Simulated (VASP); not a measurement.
VASP runs on BRu (a trial cell in the rocksalt structure, space group Fm-3m) share one base input (PBE GGA, plane waves, VASP's PBE PAW potentials (set 64)) and change the settings named in each case.

INCAR:
```
LASPH = .TRUE.   # aspherical one-centre terms
LWAVE = .FALSE.
ISMEAR = 1   # Methfessel-Paxton
SIGMA = 0.1   # width (eV)
PREC = Accurate
LCHARG = .FALSE.
ALGO = Normal   # blocked Davidson
ISIF = 2
ENCUT = 520
GGA = PE   # PBE
SYSTEM = BRu
NELM = 100   # most electronic steps
EDIFF = 1E-6
LREAL = .FALSE.
LMAXMIX = 4   # l cut-off of mixed one-centre charges
```

### KPOINTS
```
kpoints
0
Gamma
12 12 12
```

File POSCAR:
```
BRu
3.2194760
  0.0000000000   0.7071066844   0.7071066844
  0.7071066844   0.0000000000   0.7071066844
  0.7071066844   0.7071066844   0.0000000000
B Ru
1 1
direct
  0.0000000000   0.0000000000   0.0000000000
  0.5000000000   0.5000000000   0.5000000000
```

POTCAR, in this order: B Ru_pv (PBE.64 set). Program: vasp_std.

| change | E(σ→0) (eV/atom) | pressure (GPa) | plane waves |
|---|---|---|---|
| base run | -7.7226 | -25.57 | 650 |
| PREC = Low | [?] | [?] | [?] |
| PREC = Normal | -7.7226 | -25.58 | 650 |
| PREC = Single | -7.7225 | -25.58 | 650 |
| ADDGRID = .TRUE. | -7.7226 | -25.57 | 650 |
| LASPH = .FALSE. | -7.7224 | -25.58 | 650 |
| LREAL = Auto | -7.7231 | -25.62 | 650 |

Problem. Fill in the missing entries.

Solution. 
- PREC = Low, E(σ→0) (eV/atom): -7.7228
- PREC = Low, pressure (GPa): -25.46
- PREC = Low, plane waves: 650

The structure was generated: BRu was put into the rocksalt type (Fm-3m), which need not be its known phase. The cell was not relaxed at this level. The electron count is odd and the run is not spin-polarised, which forces a metal.
